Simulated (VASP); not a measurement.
Given:

```
CELL_PARAMETERS angstrom
      2.11072    -3.65587     0.00000
      2.11072     3.65587     0.00000
      0.00000     0.00000     6.85359
ATOMIC_POSITIONS crystal
  Cd 0.00000 0.00000 0.00000
  I  0.33333 0.66667 0.24859
  I  0.66667 0.33333 0.75141
```

Level of theory: PBEsol GGA, VASP's PBE PAW potentials (set 64) (plane waves; VASP). Numerical set-up: 480 eV cut-off, 6×6×4 Γ-centred mesh, Gaussian smearing of 0.050 eV, potentials Cd I.

Without a dispersion term in the relaxation, distances and binding between the weakly bound layers, chains or molecules are unreliable, and so is what depends on them.

Each relaxation starts from this cell, which is not relaxed at this level: it is already under a pressure of about 0.22 GPa, so the volume changes are not counted from zero pressure. Other phases were not tried.

Task: The cell is relaxed at 1 GPa. What happens?

Result: The volume per atom goes from 35.26 to 33.65 Å³ (-4.6 %), and the cell becomes a = b = 4.1832 Å, c = 6.6608 Å, α = β = 90.00°, γ = 120.00°, space group P-3m1. The gap on the mesh goes from 2.32 to 2.29 eV.

Task: The cell is relaxed at 15 GPa. What happens?

Result: The volume per atom goes from 35.26 to 25.85 Å³ (-26.7 %), and the cell becomes a = b = 3.8236 Å, c = 6.1258 Å, α = β = 90.00°, γ = 120.00°, space group P-3m1. The gap on the mesh goes from 2.32 to 1.24 eV.

Failed runs are left out, and for metals the shear rows, which the mesh's noise covers.

The compound is CdI2 in the 1T layered structure.
